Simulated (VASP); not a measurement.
VASP ran on this input.

KPOINTS:
```
Automatic mesh
0
Gamma
7 7 7
0 0 0
```

INCAR:
```
SYSTEM = Be2C
PREC = Accurate
ENCUT = 520
EDIFF = 1E-6
NELM = 100
ALGO = Normal
LREAL = .FALSE.
LASPH = .TRUE.
ISMEAR = 0
SIGMA = 0.05
GGA = PE
LWAVE = .FALSE.
LCHARG = .FALSE.
ISIF = 2
IBRION = 2
NSW = 40
EDIFFG = 0.01
```

File POSCAR:
```
Be2C
1
    0.0000000000     2.1700000000     2.1700000000
    2.1700000000     0.0000000000     2.1700000000
    2.1700000000     2.1700000000     0.0000000000
Be C
2 1
Direct
  0.2338709677   0.2661290323   0.2891705069
  0.7500000000   0.7500000000   0.7500000000
  0.0000000000   0.0000000000   0.0000000000
```

POTCAR, in this order: Be C (PBE.64 set). Program: vasp_std.

**Question.** One choice in this input is risky. Which, and does it do harm here?

**Answer.** The risk: EDIFFG is positive. Here it does no harm: the run (PBE GGA, plane waves, VASP's PBE PAW potentials (set 64)) converges to the same energy and pressure as with the safe setting.
File OSZICAR:
```
       N       E                     dE             d eps       ncg     rms          rms(c)
DAV:   1     0.505684971397E+01    0.50568E+01   -0.41123E+03  2752   0.915E+02
DAV:   2    -0.181112001653E+02   -0.23168E+02   -0.22040E+02  4336   0.127E+02
DAV:   3    -0.184878445749E+02   -0.37664E+00   -0.36233E+00  3328   0.170E+01
DAV:   4    -0.184895021051E+02   -0.16575E-02   -0.16575E-02  4592   0.122E+00
DAV:   5    -0.184895030500E+02   -0.94496E-06   -0.94496E-06  3392   0.186E-02    0.538E+00
DAV:   6    -0.174323011868E+02    0.10572E+01   -0.42207E+00  2824   0.115E+01    0.216E+00
DAV:   7    -0.173741741229E+02    0.58127E-01   -0.15884E-01  4448   0.332E+00    0.127E+00
DAV:   8    -0.173641984209E+02    0.99757E-02   -0.13165E-02  2936   0.152E+00    0.137E-01
DAV:   9    -0.173642479232E+02   -0.49502E-04   -0.29999E-04  4896   0.174E-01    0.981E-02
DAV:  10    -0.173642753037E+02   -0.27380E-04   -0.13990E-04  3104   0.999E-02    0.120E-02
DAV:  11    -0.173642760536E+02   -0.74986E-06   -0.10836E-05  4160   0.269E-02    0.790E-03
DAV:  12    -0.173642770403E+02   -0.98675E-06   -0.11142E-06  2896   0.102E-02
   1 F= -.17364277E+02 E0= -.17364277E+02  d E =-.173643E+02
       N       E                     dE             d eps       ncg     rms          rms(c)
DAV:   1    -0.174564155023E+02   -0.92139E-01   -0.45106E+00  2840   0.185E+01    0.494E-01
DAV:   2    -0.174513484894E+02    0.50670E-02   -0.45183E-02  4688   0.219E+00    0.269E-01
DAV:   3    -0.174483713433E+02    0.29771E-02   -0.10774E-02  3712   0.781E-01    0.406E-02
DAV:   4    -0.174483928542E+02   -0.21511E-04   -0.41010E-04  3800   0.200E-01    0.283E-02
DAV:   5    -0.174483863735E+02    0.64807E-05   -0.38452E-05  4232   0.487E-02    0.570E-03
DAV:   6    -0.174483865282E+02   -0.15466E-06   -0.28810E-06  3584   0.160E-02
   2 F= -.17448387E+02 E0= -.17448387E+02  d E =-.841095E-01
       N       E                     dE             d eps       ncg     rms          rms(c)
DAV:   1    -0.174530633907E+02   -0.46770E-02   -0.35430E-01  2824   0.520E+00    0.136E-01
DAV:   2    -0.174526896788E+02    0.37371E-03   -0.34202E-03  4648   0.601E-01    0.740E-02
DAV:   3    -0.174524653605E+02    0.22432E-03   -0.83256E-04  3736   0.217E-01    0.112E-02
DAV:   4    -0.174524668580E+02   -0.14975E-05   -0.31449E-05  3592   0.557E-02    0.782E-03
DAV:   5    -0.174524664115E+02    0.44657E-06   -0.27288E-06  3960   0.135E-02
   3 F= -.17452466E+02 E0= -.17452466E+02  d E =-.881894E-01
```

The compound is Be2C in the antifluorite structure. In the starting cell atoms are displaced from their ideal sites.
